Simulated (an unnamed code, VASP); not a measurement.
# Cross-check of InTe (In2Te2 bilayer, AB) between VASP and the unnamed code, part 2 of 2

One calculation is typed for both programs; each brings its own data sets. How far apart do they land? The structure shown is the start of the unnamed-code relaxation below; VASP solves that cell, so the two are compared at the walk's first step.

VASP 6.6.1 and the unnamed code.

So far: Set-up; the unnamed code: relaxation, LDA; VASP: single point, LDA, start cell.

**3. VASP: single point, LDA, start cell (continued)**

Level of this step: LDA; plane waves and PAW (Te, In_d) (VASP).

Numbers of over 12 decimals in the logs are rounded to 6 here.

From OUTCAR (step 3):

```text
ion  position               nearest neighbor table
   1  0.333  0.667  0.382-   5 2.83   5 2.83   5 2.83
   2  0.333  0.667  0.472-   6 2.83   6 2.83   6 2.83
   3  0.667  0.333  0.528-   7 2.83   7 2.83   7 2.83
   4  0.667  0.333  0.618-   8 2.83   8 2.83   8 2.83
   5  0.000  0.000  0.403-   1 2.83   1 2.83   1 2.83   6 2.84
   6  0.000  0.000  0.451-   2 2.83   2 2.83   2 2.83   5 2.84
   7  0.333  0.667  0.549-   3 2.83   3 2.83   3 2.83   8 2.84
   8  0.333  0.667  0.597-   4 2.83   4 2.83   4 2.83   7 2.84

  LATTYP: Found a hexagonal cell.
 ALAT       =     4.4148000000
 C/A-ratio  =    13.3185347015

 Subroutine GETGRP returns: Found  6 space group operations
 (whereof  6 operations were pure point group operations)

The static configuration has the point symmetry C_3v.

 Found     19 irreducible k-points:

   k-points           NKPTS =     19   k-points in BZ     NKDIM =     19   number of bands    NBANDS=     47

   dimension x,y,z NGX =    30 NGY =   30 NGZ =  384
   dimension x,y,z NGXF=    60 NGYF=   60 NGZF=  768

   ENCUT  =  400.0 eV  29.40 Ry    5.42 a.u.   7.20  7.20 95.89*2*pi/ulx,y,z

   NELECT =      76.0000    total number of electrons

 k-points in reciprocal lattice and weights: Automatic mesh
   0.00000000  0.00000000  0.00000000       0.007
   0.08333333  0.00000000  0.00000000       0.042
   0.16666667  0.00000000  0.00000000       0.042
   0.25000000  0.00000000  0.00000000       0.042
   0.33333333  0.00000000  0.00000000       0.042
   0.41666667  0.00000000  0.00000000       0.042
   0.50000000  0.00000000  0.00000000       0.021
   0.08333333  0.08333333  0.00000000       0.042
   0.16666667  0.08333333  0.00000000       0.083
[...]
0.33333333  0.25000000  0.00000000       0.083
   0.33333333  0.33333333  0.00000000       0.014

 dipolmoment           0.000000      0.000000     -0.001214 electrons x Angstroem

 average (electrostatic) potential at core
       1 -97.3196       2 -97.3629       3 -97.3839       4 -97.3344       5-103.0327
       6-103.0360       7-103.0600       8-103.0512

 E-fermi :  -2.1170

 k-point     1 :       0.0000    0.0000    0.0000
  band No.  band energies     occupation
    ...
     34      -3.5017      2.00000
     35      -3.4304      2.00000
     36      -3.4304      2.00000
     37      -3.1745      2.00000
     38      -2.4477      1.99732
     39      -2.0441      0.37763
     40      -1.3574      0.00000
     41      -1.0947      0.00000
     42      -0.9640      0.00000
     43       0.6334      0.00000
    ...

 k-point     2 :       0.0833    0.0000    0.0000
  band No.  band energies     occupation
    ...
     34      -3.6644      2.00000
     35      -3.5891      2.00000
     36      -3.5063      2.00000
     37      -2.8893      2.00000
     38      -2.3162      1.96345
     39      -1.5721      0.00004
     40      -1.1668      0.00000
     41      -0.7549      0.00000
     42      -0.6485      0.00000
     43       0.4663      0.00000
    ...

 k-point     3 :       0.1667    0.0000    0.0000
  band No.  band energies     occupation
    ...
     34      -3.8947      2.00000
     35      -3.8062      2.00000
     36      -3.7027      2.00000
     37      -2.8020      2.00000
     38      -2.4135      1.99470
     39      -1.0099      0.00000
     40      -0.8747      0.00000
     41      -0.4822      0.00000
     42      -0.4261      0.00000
     43       0.5904      0.00000
    ...

  Total       -2.7851270     -2.7851271     -1.5857752     -0.0000000      0.0000000     -0.0000000
  in kB       -4.4960942     -4.4960943     -2.5599531     -0.0000000      0.0000000     -0.0000000
  external PRESSURE =      -3.8507139 kB  Pullay stress =       0.0000000 kB

  energy-cutoff  :      400.00
  volume of cell :      992.48
      direct lattice vectors                 reciprocal lattice vectors
     4.414800000  0.000000000  0.000000000     0.226510827  0.130776085  0.000000000
    -2.207400000  3.823329000  0.000000000     0.000000000  0.261552171  0.000000000
     0.000000000  0.000000000 58.798667000     0.000000000  0.000000000  0.017007188

 POSITION                                       TOTAL-FORCE (eV/Angst)
 -----------------------------------------------------------------------------------
     -0.00000      2.54889     22.45000        -0.000000      0.000000     -0.229829
     -0.00000      2.54889     27.74933        -0.000000     -0.000000      0.339509
      2.20740      1.27444     31.04933         0.000000     -0.000000     -0.344290
      2.20740      1.27444     36.34867         0.000000     -0.000000      0.227576
      0.00000      0.00000     23.67967         0.000000      0.000000      0.642916
      0.00000      0.00000     26.51967         0.000000     -0.000000     -0.653155
     -0.00000      2.54889     32.27900        -0.000000      0.000000      0.656423
     -0.00000      2.54889     35.11900        -0.000000     -0.000000     -0.639150
 -----------------------------------------------------------------------------------
    total drift:                                0.000000      0.000001     -0.000199

  FREE ENERGIE OF THE ION-ELECTRON SYSTEM (eV)
  ---------------------------------------------------
  free  energy   TOTEN  =       -29.9226559311 eV

  energy  without entropy=      -29.9216104594  energy(sigma->0) =      -29.92213320

 vacuum level on the upper side and lower side of the slab         2.757         2.770

 total charge
# of ion       s       p       d       tot
------------------------------------------
    1        1.383   2.008   0.021   3.412
    2        1.386   1.999   0.023   3.408
    3        1.387   1.999   0.023   3.408
    4        1.384   2.008   0.021   3.413
    5        0.898   0.656   9.865  11.419
    6        0.900   0.658   9.864  11.422
    7        0.900   0.657   9.864  11.420
    8        0.898   0.656   9.865  11.419
--------------------------------------------------
tot          9.136  10.641  39.544  59.321

[... 3 further parts left out ...]
```

**4. Side by side**

Known differences besides the potentials themselves: the two LDA forms differ slightly; the unnamed code cuts the interaction across the vacuum, VASP repeats the sheet with a dipole correction (LDIPOL); the data sets hold 116 valence electrons in the unnamed code (on its default PAW (the set named soft_2) files) and 76 in VASP; the cutoff is 420 eV in the unnamed code and 400 eV in VASP; VASP's log shows a relativistic correction to its local exchange, the unnamed code's none. Total energies have different zeros and are not compared.

Forces (eV/Å; atoms numbered as in POSCAR):

```csv
atom,"unnamed code x, y, z","VASP x, y, z"
Te1,"0.000, 0.000, -0.205","0.000, 0.000, -0.230"
Te2,"0.000, 0.000, 0.313","0.000, 0.000, 0.340"
Te3,"0.000, 0.000, -0.318","0.000, 0.000, -0.344"
Te4,"0.000, 0.000, 0.203","0.000, 0.000, 0.228"
In5,"0.000, 0.000, 0.628","0.000, 0.000, 0.643"
In6,"0.000, 0.000, -0.637","0.000, 0.000, -0.653"
In7,"0.000, 0.000, 0.640","0.000, 0.000, 0.656"
In8,"0.000, 0.000, -0.624","0.000, 0.000, -0.639"
```

The forces differ by 12 meV/Å r.m.s., which is 4.2 % of the r.m.s. force of 0.290 eV/Å (both taken over all components). Where the cell holds vacuum, a pressure given here is an average over it and none of the material.

**5. Summary of results**

- r.m.s. force difference (single point, LDA, start cell): 4.2 % of the r.m.s. force

What this shows: The r.m.s. force difference is 4.2 % of the r.m.s. force (single point, LDA, start cell), beyond the 3 % picked in this series as the mark of a large difference. The data sets hold unlike numbers of valence electrons (116 in the unnamed code and 76 in VASP), so part of the differences may come from the potentials. What causes the difference of the single point, LDA, start cell pair stays open here. How closely two codes agree says nothing of how well the functional describes the real material.

What the underlying runs cost (LDA, InTe, 8 atoms, k-mesh 12×12×1), on shared hosts:

| program | run | cutoff | hardware | wall time |
| --- | --- | --- | --- | --- |
| VASP | SCF | 400 eV | 2 MPI ranks of Intel Xeon Platinum 8375C at 2.90GHz (Ice Lake) | not given |
| unnamed code | cell relaxation | 420 eV | 4 threads of Intel Xeon Platinum 8375C at 2.90GHz (Ice Lake) | 3.3 min |

[Lines on the potential files, build, host, timing and source positions are cut from VASP's logs without a mark.]

[Logs are printed without paths, hosts, clocks, repeated set-up lines and the standing remarks that a program may print on its own settings, such as how far it seeks lower states.]

[Hosts, paths, dates, database ids (printed as entryN), source tags and the programs' standing remarks are cut or masked in the printed files.]

[VASP runs that did not converge can be left out without a line of their own.]
